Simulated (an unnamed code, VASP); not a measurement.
# H13C10 (amorphous poly(phenylene vinylene) with methane at 250 K) in two plane-wave programs, part 2 of 2

Wanted: the spread between two codes on one cell, functional and k mesh. Of the first pair: The structure shown is the start of the unnamed-code relaxation below; VASP solves that cell, so the two are compared at the walk's first step.

VASP 6.6.1 and the unnamed code.

So far. Step 3 (VASP: single point, LDA, start cell, pair 1): The run ends at a pressure of 16.18 GPa, with forces up to 1.4 eV/Å.

### 4. Comparison

Known differences besides the potentials themselves: the two LDA forms differ slightly; the cutoff is 420 eV in the unnamed code and 520 eV in VASP (PREC = Accurate, projectors in real space); VASP's log shows a relativistic correction to its local exchange, the unnamed code's none. Total energies have different zeros and are not compared.

Forces on 10 of the 138 atoms, those with the largest forces and the largest differences (eV/Å; atoms numbered as in POSCAR):

```tsv
atom	unnamed code x, y, z	VASP x, y, z
H62	-1.126, -0.314, -0.555	-1.166, -0.324, -0.575
H65	0.325, 0.925, 0.992	0.334, 0.950, 1.018
H67	-0.350, -0.900, -1.006	-0.360, -0.925, -1.033
H70	0.778, 1.046, -0.485	0.797, 1.071, -0.496
H73	-1.035, -0.554, -0.785	-1.059, -0.568, -0.804
H82	0.971, -0.253, -0.964	0.996, -0.259, -0.989
H83	1.022, -0.935, 0.234	1.048, -0.958, 0.238
H99	0.236, -1.304, 0.117	0.245, -1.351, 0.122
H101	-1.165, 0.795, -0.025	-1.195, 0.817, -0.026
H113	-1.330, -0.176, 0.183	-1.376, -0.181, 0.190
```

The forces differ by 20 meV/Å r.m.s., which is 2.8 % of the r.m.s. force of 0.707 eV/Å (both taken over all components).

### 5. The unnamed code: relaxation, LDA

This run makes the geometry at which the two programs are then compared.

The structure compared here is the end of the unnamed-code relaxation.

This is the run of step 2 again, met here at its other cell.

### 6. VASP: single point, LDA, relaxed atoms in a fixed cell, pair 2

The same cell, functional (in two slightly different forms), mesh and smearing now go to VASP, with its own data sets.

Input file INCAR:

```
SYSTEM = H13C10
PREC = Accurate
ENCUT = 600
EDIFF = 1E-06
NELM = 120
ISMEAR = 0
SIGMA = 0.05
LREAL = Auto
ALGO = Normal
GGA = CA
NBANDS = 255
LORBIT = 11
LWAVE = .FALSE.
LCHARG = .FALSE.
ISIF = 2
LASPH = .TRUE.
GGA_COMPAT = .FALSE.
EFERMI = MIDGAP
```

Input file POSCAR:

```
H13C10
1.0
    9.7649100000      0.2268300000     -0.2692900000
    0.2268300000     10.1241100000     -0.1130100000
   -0.2692900000     -0.1130100000     11.0374700000
C H
60 78
Direct
    0.9321400000      0.4834300000      0.8332900000
    0.9556800000      0.4444100000      0.9614100000
    0.9826300000      0.5352200000      0.0551200000
    0.0086400000      0.4956100000      0.1735300000
    0.0079700000      0.3621400000      0.2023300000
    0.9768800000      0.2719300000      0.1087100000
    0.9529600000      0.3118700000      0.9910600000
    0.0412500000      0.3108200000      0.3213000000
    0.1059400000      0.3718500000      0.4152500000
    0.1338900000      0.3142400000      0.5327700000
    0.2243600000      0.3722700000      0.6181100000
    0.2484300000      0.3209600000      0.7321400000
    0.1843700000      0.2081400000      0.7661500000
    0.0947700000      0.1494000000      0.6804900000
    0.0696700000      0.2017000000      0.5670800000
    0.2042200000      0.1519900000      0.8853400000
    0.2785200000      0.1989500000      0.9800700000
    0.2866300000      0.1383800000      0.1004600000
    0.5879000000      0.8801300000      0.0343900000
    0.6031100000      0.8195400000      0.1553000000
    0.7105600000      0.7293100000      0.1859900000
    0.7119100000      0.6578000000      0.2910200000
    0.6100400000      0.6805700000      0.3739800000
    0.5064600000      0.7759300000      0.3461200000
    0.5017300000      0.8417100000      0.2380300000
    0.6123000000      0.6075500000      0.4847400000
    0.5693200000      0.6573200000      0.5904400000
    0.5787700000      0.5859100000      0.7023400000
    0.6173100000      0.6510600000      0.8107500000
    0.6369500000      0.5829600000      0.9172500000
[... 102 atom lines left out ...]
    0.1652700000      0.6314500000      0.7320900000
    0.1788500000      0.5742100000      0.8851400000
    0.5108500000      0.4211500000      0.2958100000
    0.4188500000      0.3790700000      0.4260100000
    0.3368400000      0.3707300000      0.2763100000
    0.3738500000      0.5276900000      0.3459000000
```

Input file KPOINTS:

```
Automatic mesh
0
Gamma
1 1 1
0 0 0
```

Potentials, in the order of the species: C and H (LDA family, release 64).

Launch:

```console
$ export OMP_NUM_THREADS=4
$ mpirun -np 1 vasp_gam
```

Numbers of over 12 decimals in the logs are rounded to 6 here.

The program printed:

```text
[... set-up lines as in an earlier step ...]
 entering main loop
       N       E                     dE             d eps       ncg     rms          rms(c)
DAV:   1     0.197329553020E+04    0.19733E+04   -0.17894E+05   510   0.131E+03
DAV:   2    -0.728672271503E+03   -0.27020E+04   -0.25303E+04   645   0.282E+02
DAV:   3    -0.967097129273E+03   -0.23842E+03   -0.23569E+03   644   0.826E+01
DAV:   4    -0.972882948938E+03   -0.57858E+01   -0.57682E+01   652   0.147E+01
[...]
DAV:  15    -0.881411049366E+03    0.40543E-05   -0.12486E-05   620   0.875E-03    0.565E-03
DAV:  16    -0.881411047890E+03    0.14761E-05   -0.21051E-06   524   0.536E-03    0.223E-03
DAV:  17    -0.881411047612E+03    0.27806E-06   -0.12076E-06   444   0.385E-03
   1 F= -.88141105E+03 E0= -.88141105E+03  d E =0.000000E+00
```

Hardware: 1 × NVIDIA H100 80GB HBM3 (shared with other runs) with 1 MPI rank × 4 threads of AMD EPYC 7R13 (Zen 3), shared host.

From OUTCAR (step 6):

```text
  FREE ENERGIE OF THE ION-ELECTRON SYSTEM (eV)
  ---------------------------------------------------
  free  energy   TOTEN  =      -881.4110476118 eV

  energy  without entropy=     -881.4110476118  energy(sigma->0) =     -881.41104761
```

The run ends at a pressure of 1.01 GPa, with forces up to 0.054 eV/Å.

### 7. Comparison

What differs besides the data sets and the points named for the pairs above, as far as they apply: the cutoff is 420 eV in the unnamed code and 600 eV in VASP (PREC = Accurate, projectors in real space). Total energies have different zeros and are not compared.

The two programs side by side:

```tsv
quantity	unnamed code	VASP	difference
pressure (GPa)	0.89	1.01	-0.12
gap on the k mesh (eV)	2.013	2.013	0.000
```

Forces on 8 of the 138 atoms, those with the largest forces and the largest differences (eV/Å; atoms numbered as in POSCAR):

```tsv
atom	unnamed code x, y, z	VASP x, y, z
H61	0.000, -0.001, 0.001	0.034, -0.017, -0.027
H98	0.003, -0.004, 0.011	0.039, 0.023, 0.022
H99	0.001, -0.010, 0.004	0.017, -0.051, 0.005
H112	0.001, -0.002, -0.004	0.015, -0.020, -0.044
H113	-0.003, -0.002, -0.002	-0.043, -0.020, 0.006
H119	-0.005, -0.003, 0.002	-0.044, -0.007, 0.022
H120	0.000, -0.006, -0.005	0.006, -0.040, -0.032
H121	0.001, 0.001, 0.003	0.034, 0.003, 0.033
```

The forces differ by 20 meV/Å r.m.s., where the r.m.s. force is 0.003 eV/Å in the unnamed code and 0.020 eV/Å in VASP: the atoms lie near their places of rest in the unnamed code, so a percentage would say little (all taken over all components). A gap on the mesh is an upper bound, since the band edges may lie between its points.

### 8. Outcome

```json
{
 "r.m.s. force difference (single point, LDA, start cell, pair 1)": "2.8 % of the r.m.s. force",
 "r.m.s. force difference (single point, LDA, relaxed atoms in a fixed cell, pair 2)": "20 meV/Å"
}
```

The r.m.s. force difference is 20 meV/Å (single point, LDA, relaxed atoms in a fixed cell, pair 2), beyond the 12 meV/Å picked in this series as the mark of a large difference. What causes the difference of the single point, LDA, relaxed atoms in a fixed cell, pair 2 pair stays open here. How closely two codes agree says nothing of how well the functional describes the real material.

[Lines on the potential files, build, host, timing and source positions are cut from VASP's logs without a mark.]

[Logs are printed without paths, hosts, clocks, repeated set-up lines and the standing remarks that a program may print on its own settings, such as how far it seeks lower states.]

[Hosts, paths, dates, database ids (printed as entryN), source tags and the programs' standing remarks are cut or masked in the printed files.]

[VASP runs that did not converge can be left out without a line of their own.]
